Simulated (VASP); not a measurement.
# SbWN (R3m) in VASP: further runs, part 2 of 2

VASP 6.6.1. Earlier steps stand in the parts before.

## 3. Single point, PBE+D3(BJ) (cell and atoms relaxed tightly for response)

Input file INCAR:

```
SYSTEM = SbWN
ALGO = Fast
EDIFF = 1E-7
ENCUT = 520
GGA = PE
ISIF = 2
ISMEAR = -1
IVDW = 12
LASPH = .TRUE.
LCHARG = .FALSE.
LREAL = .FALSE.
LWAVE = .FALSE.
NBANDS = 19
NELM = 100
PREC = Accurate
SIGMA = 0.15
```

Input file KPOINTS:

```
k-points
0
G
  15 15 15
  0 0 0
```

Input file POSCAR:

```
SbWN
1.0
    1.6953169651      0.9787917062      4.9797551593
   -1.6953169651      0.9787917062      4.9797551593
    0.0000000000     -1.9575834123      4.9797551593
Sb W N
1 1 1
Direct
    0.2309951099      0.2309951099      0.2309951099
    0.0432601017      0.0432601017      0.0432601017
    0.7257447884      0.7257447884      0.7257447884
```

Potentials or basis: VASP PAW PBE potentials, release 64 (Sb, W_sv, N).

Run with:

```sh
$ cat potpaw_PBE.64/Sb/POTCAR potpaw_PBE.64/W_sv/POTCAR potpaw_PBE.64/N/POTCAR > POTCAR
$ mpirun -np 1 vasp_std > vasp.out
```

OUTCAR:

```text
SYSTEM = SbWN
   EDIFF = 1E-7
   ENCUT = 520
   GGA = PE
   ISIF = 2
   ISMEAR = -1
   IVDW = 12
   LASPH = .TRUE.
   LREAL = .FALSE.
   NELM = 100
   PREC = Accurate
 IVDW          = 12

 ion  position               nearest neighbor table
   1  0.231  0.231  0.231-   2 2.80   2 2.93   2 2.93   2 2.93
   2  0.043  0.043  0.043-   3 1.97   3 1.97   3 1.97   1 2.80   1 2.93   1 2.93   1 2.93
   3  0.726  0.726  0.726-   2 1.97   2 1.97   2 1.97

  LATTYP: Found a trigonal (rhomboedric) cell.
 ALAT       =     5.3507096971
 COS(alpha) =     0.7992252777

  Lattice vectors:

 A1 = (   1.6953169651,   0.9787917062,   4.9797551593)
 A2 = (  -1.6953169651,   0.9787917062,   4.9797551593)
 A3 = (   0.0000000000,  -1.9575834123,   4.9797551593)

Analysis of symmetry for initial positions (statically):
=====================================================================
 Subroutine PRICEL returns:
 Original cell was already a primitive cell.

 Routine SETGRP: Setting up the symmetry group for a
 trigonal (rhombohedral) supercell.

 Subroutine GETGRP returns: Found  6 space group operations
 (whereof  6 operations were pure point group operations)
 out of a pool of 12 trial point group operations.

The static configuration has the point symmetry C_3v.

Analysis of symmetry for dynamics (positions and initial velocities):
=====================================================================
 Subroutine PRICEL returns:
 Original cell was already a primitive cell.

 Routine SETGRP: Setting up the symmetry group for a
 trigonal (rhombohedral) supercell.

 Subroutine GETGRP returns: Found  6 space group operations
 (whereof  6 operations were pure point group operations)
 out of a pool of 12 trial point group operations.

The dynamic configuration has the point symmetry C_3v.

 Subroutine INISYM returns: Found  6 space group operations
 (whereof  6 operations are pure point group operations),
 and found     1 'primitive' translations

----------------------------------------------------------------------------------------

                                     Primitive cell

  volume of cell :      49.5793

  direct lattice vectors                    reciprocal lattice vectors
     1.695316965  0.978791706  4.979755159     0.294930099  0.170277972  0.066937695
    -1.695316965  0.978791706  4.979755159    -0.294930099  0.170277972  0.066937695
     0.000000000 -1.957583412  4.979755159     0.000000000 -0.340555944  0.066937695

  length of vectors
     5.350709697  5.350709697  5.350709697     0.347072047  0.347072047  0.347072047

  position of ions in fractional coordinates (direct lattice)
     0.230995110  0.230995110  0.230995110
     0.043260102  0.043260102  0.043260102
     0.725744788  0.725744788  0.725744788

  ion indices of the primitive-cell ions
   primitive index   ion index
                 1           1
                 2           2
                 3           3

----------------------------------------------------------------------------------------

 KPOINTS: k-points

Automatic generation of k-mesh.
 Grid dimensions read from file:
 generate k-points for:   15   15   15

 Generating k-lattice:

  Cartesian coordinates                     Fractional coordinates (reciprocal lattice)
     0.019662007  0.011351865  0.004462513     0.066666667 -0.000000000 -0.000000000
    -0.019662007  0.011351865  0.004462513    -0.000000000  0.066666667 -0.000000000
     0.000000000 -0.022703730  0.004462513     0.000000000  0.000000000  0.066666667

  Length of vectors
     0.023138136  0.023138136  0.023138136

  Shift w.r.t. Gamma in fractional coordinates (k-lattice)
     0.000000000  0.000000000  0.000000000

 Subroutine IBZKPT returns following result:
 ===========================================

 Found    344 irreducible k-points:

 Following reciprocal coordinates:
            Coordinates               Weight
  0.000000  0.000000  0.000000      1.000000
  0.066667 -0.000000  0.000000      6.000000
  0.133333  0.000000  0.000000      6.000000
  0.200000  0.000000 -0.000000      6.000000
  0.266667  0.000000  0.000000      6.000000
  0.333333 -0.000000  0.000000      6.000000
[... 16 lines left out ...]
  0.133333  0.133333  0.000000      6.000000
  0.200000  0.133333 -0.000000     12.000000
 [... further k-points ...]
   k-points           NKPTS =    344   k-points in BZ     NKDIM =    344   number of bands    NBANDS=     19
   number of dos      NEDOS =    301   number of ions     NIONS =      3
   total plane-waves  NPLWV =  64000
   dimension x,y,z NGX =    40 NGY =   40 NGZ =   40
   dimension x,y,z NGXF=    80 NGYF=   80 NGZF=   80
   ions per type =               1   1   1
   NGX,Y,Z   is equivalent  to a cutoff of  12.43, 12.43, 12.43 a.u.
   NGXF,Y,Z  is equivalent  to a cutoff of  24.86, 24.86, 24.86 a.u.
 SYSTEM =  SbWN
   PREC   = accura    normal or accurate (medium, high low for compatibility)
   ISTART =      0    job   : 0-new  1-cont  2-samecut
   ICHARG =      2    charge: 1-file 2-atom 10-const
   ISPIN  =      1    spin polarized calculation?
   LNONCOLLINEAR =      F non collinear calculations
   LSORBIT =      F    spin-orbit coupling
   LASPH  =      T    aspherical Exc in radial PAW
   ENCUT  =  520.0 eV  38.22 Ry    6.18 a.u.   9.95  9.95  9.95*2*pi/ulx,y,z
   NELM   =    100;   NELMIN=  2; NELMDL= -5     # of ELM steps
   EDIFF  = 0.1E-06   stopping-criterion for ELM
   LREAL  =      F    real-space projection
   EDIFFG = 0.1E-05   stopping-criterion for IOM
   NSW    =      0    number of steps for IOM
   IBRION =     -1    ionic relax: 0-MD 1-quasi-New 2-CG
   NFREE  =      0    steps in history (QN), initial steepest desc. (CG)
   ISIF   =      2    stress and relaxation
   ISYM   =      2    0-nonsym 1-usesym 2-fastsym
   POTIM  = 0.5000    time-step for ionic-motion
   TEBEG  =    0.0;   TEEND  =   0.0 temperature during run
   PSTRESS=    0.0 pullay stress
   NELECT =      24.0000    total number of electrons
   NUPDOWN=      -1.0000    fix difference up-down
   EMIN   =  10.00;   EMAX   =-10.00  energy-range for DOS
   EFERMI =   0.00;   METHOD = LEGACY
   ISMEAR =    -1;   SIGMA  =   0.15  broadening in eV -4-tet -1-fermi 0-gaus
   EFERMI_NEDOS =   21; number of points for ismear=-14 and -15
   IALGO  =     68    algorithm
   IMIX   =      4    mixing-type and parameters
     AMIX     =   0.40;   BMIX     =  1.00
     AMIX_MAG =   1.60;   BMIX_MAG =  1.00
  volume/ion in A,a.u.               =      16.53       111.53
  Fermi-wavevector in a.u.,A,eV,Ry     =   1.285420  2.429092 22.480974  1.652305
  Thomas-Fermi vector in A             =   2.417555
   LORBIT       =      0    0 simple, 1 ext, 2 COOP (PROOUT), +10 PAW based schemes
   GGA     = PE    functional components
   LHFCALC =     F    Hartree Fock is set to
   AEXX    =    0.0000 exact exchange contribution
   IVDW    =    12    specifies the selected vdW correction
   LEPSILON=     F    determine dielectric tensor
   LRPA    =     F    only Hartree local field effects (RPA)
 non-spin polarized calculation
 RMM-DIIS sequential band-by-band and
  energy-cutoff  :      520.00
  volume of cell :       49.58
 maximum number of plane-waves:      1353
   NGX = 19   NGY = 19   NGZ = 19

 number of electron      24.0000000 magnetization

 Free energy of the ion-electron system (eV)
  ---------------------------------------------------
  ext. energy  EPLUGINS =         0.00000000
  ---------------------------------------------------
  free energy    TOTEN  =       -25.12248668 eV

  energy without entropy =      -25.01126121  energy(sigma->0) =      -25.06687395

 E-fermi :   9.2896     XC(G=0): -11.5452

 val. band max:        9.2857352156   @ k =  -0.1333  -0.4667   0.0667
 cond. band min:       9.2921830525   @ k =   0.4667   0.3333   0.0667
 fundamental gap:      0.0064478369
 Fermi energy:         9.2896410504

 k-point     1 :       0.0000    0.0000    0.0000
  band No.  band energies     occupation
      1     -65.3510      2.00000
      2     -29.6302      2.00000
      3     -29.6302      2.00000
      4     -29.5014      2.00000
      5      -7.3040      2.00000
      6      -1.9615      2.00000
[... 11 lines left out ...]
     18      16.3465      0.00000
     19      18.8224      0.00000
[... 489 lines left out ...]
      3     -29.6472      2.00000
      4     -29.4944      2.00000
      5      -6.9113      2.00000
      6      -1.6490      2.00000
[... 11 lines left out ...]
     18      15.3057      0.00000
     19      17.9452      0.00000

 [... further k-points ...]

------------------------ aborting loop because EDIFF is reached ----------------------------------------

 Edisp (eV)   -1.32597

 E8    (eV) :    -0.6062

  FORCE on cell =-STRESS in cart. coord.  units (eV):
  Direction    XX          YY          ZZ          XY          YZ          ZX
  --------------------------------------------------------------------------------------
  -------------------------------------------------------------------------------------
  Total       0.27606     0.27606    -0.03089     0.00000    -0.00000     0.00000
  in kB       8.92092     8.92092    -0.99808     0.00000    -0.00000     0.00000
  external pressure =        5.61 kB  Pullay stress =        0.00 kB

 VOLUME and BASIS-vectors are now :
 -----------------------------------------------------------------------------
  energy-cutoff  :      520.00
  volume of cell :       49.58
      direct lattice vectors                 reciprocal lattice vectors
     1.695316965  0.978791706  4.979755159     0.294930099  0.170277972  0.066937695
    -1.695316965  0.978791706  4.979755159    -0.294930099  0.170277972  0.066937695
     0.000000000 -1.957583412  4.979755159     0.000000000 -0.340555944  0.066937695

 POSITION                                       TOTAL-FORCE (eV/Angst)
 -----------------------------------------------------------------------------------
      0.00000      0.00000      3.45090         0.000000     -0.000000     -0.008944
      0.00000      0.00000      0.64627         0.000000     -0.000000     -0.022995
      0.00000      0.00000     10.84209         0.000000      0.000000      0.031939
 -----------------------------------------------------------------------------------
    total drift:                                0.000000      0.000000     -0.000022

  FREE ENERGIE OF THE ION-ELECTRON SYSTEM (eV)
  ---------------------------------------------------
  free  energy   TOTEN  =       -26.4484549287 eV

  energy  without entropy=      -26.3372294579  energy(sigma->0) =      -26.39284219
```

OSZICAR:

```text
N       E                     dE             d eps       ncg     rms          rms(c)
DAV:   1     0.189597639802E+03    0.18960E+03   -0.12346E+04 13088   0.125E+03
DAV:   2    -0.185178073052E+02   -0.20812E+03   -0.20390E+03 16115   0.348E+02
DAV:   3    -0.285362432520E+02   -0.10018E+02   -0.98755E+01 15236   0.751E+01
DAV:   4    -0.286854537537E+02   -0.14921E+00   -0.14896E+00 15054   0.103E+01
DAV:   5    -0.286878784672E+02   -0.24247E-02   -0.24246E-02 15168   0.135E+00    0.300E+01
RMM:   6    -0.258093812339E+02    0.28785E+01   -0.11110E+01 16245   0.194E+01    0.985E+00
RMM:   7    -0.251969155664E+02    0.61247E+00   -0.13148E+00 14366   0.907E+00    0.822E+00
RMM:   8    -0.251255356812E+02    0.71380E-01   -0.12980E-01 17040   0.274E+00    0.113E+00
RMM:   9    -0.251221432972E+02    0.33924E-02   -0.30611E-02 18227   0.115E+00    0.196E-01
RMM:  10    -0.251224076078E+02   -0.26431E-03   -0.43569E-03 18220   0.491E-01    0.885E-02
RMM:  11    -0.251224708264E+02   -0.63219E-04   -0.72777E-04 18263   0.226E-01    0.292E-02
RMM:  12    -0.251224859583E+02   -0.15132E-04   -0.13843E-04 18552   0.871E-02    0.156E-02
RMM:  13    -0.251224866631E+02   -0.70480E-06   -0.20601E-05 17683   0.354E-02    0.727E-03
RMM:  14    -0.251224864716E+02    0.19152E-06   -0.49122E-06 18176   0.183E-02    0.165E-03
RMM:  15    -0.251224867014E+02   -0.22983E-06   -0.10681E-06 16416   0.891E-03    0.148E-03
RMM:  16    -0.251224866811E+02    0.20339E-07   -0.30176E-07 11683   0.474E-03
   1 F= -.26448455E+02 E0= -.26392842E+02  d E =-.111225E+00
```

stdout:

```text
POSCAR found type information on POSCAR SbW N
 POSCAR found :  3 types and       3 ions
 scaLAPACK will be used
 LDA part: xc-table for (Slater+PW92), standard interpolation
 POSCAR, INCAR and KPOINTS ok, starting setup
 FFT: planning ... GRIDC
 FFT: planning ... GRID_SOFT
 FFT: planning ... GRID
 WAVECAR not read
 entering main loop
WARNING in EDDRMM: call to ZHEGV failed, returncode =   6  3     16
```

Wall time 13 min (1 thread of Intel Xeon Platinum 8488C (Sapphire Rapids), shared host); peak memory 0.53 GiB.

Results:

| Quantity | Value |
| --- | --- |
| Free energy | -26.4485 eV |
| Pressure | 0.6 GPa |
| Largest force | 0.032 eV/Å |
| Band gap on the k mesh | none (metal or under the smearing width) |
| Dispersion energy per atom | -0.442 eV |

Forces in eV/Å, atoms in the order of the input:
```
Sb   0.000  0.000 -0.009
W    0.000  0.000 -0.023
N    0.000  0.000  0.032
```

Stress tensor (GPa, compression positive):
```
 0.89  0.00  0.00
 0.00  0.89  0.00
 0.00  0.00 -0.10
```

Caveat: pairwise dispersion overbinds metals, which lowers pressure and volume. Spin-orbit coupling is left out, which matters for the levels of Sb, W.
